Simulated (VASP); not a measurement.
Crystal: GaF.

```
Ga F
1.0
     0.00000    2.57696    2.57696
     2.57696    0.00000    2.57696
     2.57696    2.57696    0.00000
Ga F
1 1
Cartesian
  1.2885 1.2885 1.2885
  0.0000 0.0000 0.0000
```

The cell was built by a generator and needn't be a form met in nature.

| Item | Value |
| --- | --- |
| Program | VASP 6.6.1 |
| Task | relaxation of cell and atoms |
| Functional | PBE |
| Potentials or basis | VASP PAW PBE potentials, release 64 (Ga_d_GW, F_GW) |
| Cutoff | 680 eV |
| k mesh | 9 × 9 × 9 |
| Occupations | fermi-dirac, width 0.05 eV |
| Spin | no spin polarisation |

At the start: pressure 14.4 GPa; volume 17.11 Å³/atom.

Problem. Where does the relaxation end?

Solution. Over 4 steps the energy falls by 194.1 meV/atom and the volume is 22.41 Å³/atom (+31.0 %); space group F-43m (No. 216, to 0.05 Å).

Step by step:
| step | energy change (eV) | largest force (eV/Å) | pressure (GPa) | volume (Å³) |
| --- | --- | --- | --- | --- |
| 1 | 0.0000 | 0.0000 | 14.39 | 34.23 |
| 2 | -0.3735 | 0.0000 | 2.08 | 42.42 |
| 3 | -0.3851 | 0.0000 | -0.90 | 45.98 |
| 4 | -0.3882 | 0.0000 | -0.03 | 44.83 |

Final structure:
```yaml
crystal:
  lattice:
    - [0.00000, 2.81946, 2.81946]
    - [2.81946, 0.00000, 2.81946]
    - [2.81946, 2.81946, 0.00000]
  atoms:
    - { symbol: Ga, position: [0.25000, 0.25000, 0.25000] }
    - { symbol: F, position: [0.00000, 0.00000, 0.00000] }
```

Caveat: the volume moved by over 15 % at a fixed basis, so the end points are rough.

Time and hardware: the PBE cell relaxation behind this (2 atoms in its input) took 25 s (wall time) on one MPI rank of Intel Xeon 6975P-C (Granite Rapids). The command was `mpirun -np 1 vasp_std > vasp.out`. The host was shared with other jobs.
